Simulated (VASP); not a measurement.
Computed with PBE GGA, VASP's PBE PAW potentials (set 64) (plane waves; VASP 6.6.1).

Input for VASP

INCAR:
```
! general
SYSTEM =FeSi
PREC   =Accurate
ENCUT  =300   ! plane-wave cut-off (eV)
LREAL  =.FALSE.
LASPH  =.TRUE.   ! aspherical one-centre terms

! electronic loop
EDIFF  =1E-6   ! SCF stop (eV)
NELM   =100   ! most electronic steps
ALGO   =Normal   ! blocked Davidson
LMAXMIX=4   ! l cut-off of mixed one-centre charges

! smearing
ISMEAR =-1   ! Fermi-Dirac
SIGMA  =0.1   ! width (eV)

! functional
GGA    =PE   ! PBE

! ions
ISIF   =2

! output
LWAVE  =.FALSE.
LCHARG =.FALSE.
```

**KPOINTS**
```
Automatic mesh
0
Gamma
4 4 4
0 0 0
```

### POSCAR
```
FeSi
1
    4.2991980000     0.0000000000     0.0000000000
    0.0000000000     4.2991980000     0.0000000000
    0.0000000000     0.0000000000     4.2991980000
Fe Si
4 4
Direct
  0.8630900000   0.6369100000   0.3630900000
  0.6369100000   0.3630900000   0.8630900000
  0.3630900000   0.8630900000   0.6369100000
  0.1369100000   0.1369100000   0.1369100000
  0.1587000000   0.3413000000   0.6587000000
  0.3413000000   0.6587000000   0.1587000000
  0.6587000000   0.1587000000   0.3413000000
  0.8413000000   0.8413000000   0.8413000000
```

POTCAR, in this order: Fe Si (PBE.64 set). Program: vasp_std.

At this cut-off the stress carries a Pulay error, which pulls relaxed volumes low.

### Question
Estimate the energy per atom (σ→0), pressure, largest force.

### Answer

```json
{
  "energy per atom (σ→0)": "-7.252 eV/atom",
  "pressure": "29.48 GPa",
  "largest_force": "0.450 eV/Å"
}
```

**OSZICAR**
```
...
DAV:   8    -0.581671339064E+02    0.31054E+00   -0.30018E+00   814   0.153E+01    0.259E+00
DAV:   9    -0.581098439852E+02    0.57290E-01   -0.32789E-01  1002   0.530E+00    0.887E-01
DAV:  10    -0.581033996074E+02    0.64444E-02   -0.99609E-03   752   0.101E+00    0.303E-01
DAV:  11    -0.581027709761E+02    0.62863E-03   -0.60581E-03  1002   0.861E-01    0.114E-01
DAV:  12    -0.581027347308E+02    0.36245E-04   -0.16103E-04   986   0.121E-01    0.411E-02
DAV:  13    -0.581027261467E+02    0.85840E-05   -0.68872E-05  1012   0.811E-02    0.106E-02
DAV:  14    -0.581027257342E+02    0.41249E-06   -0.15183E-06   452   0.136E-02
   1 F= -.58102726E+02 E0= -.58018275E+02  d E =-.168901E+00
```

The structure comes from a computed database's FeSi entry (P2_13); how it stands against other phases isn't given here. The lattice was scaled to a compressed cell and not relaxed, which is the main source of the high pressure. The run is not spin-polarised, so no magnetic state was tried.
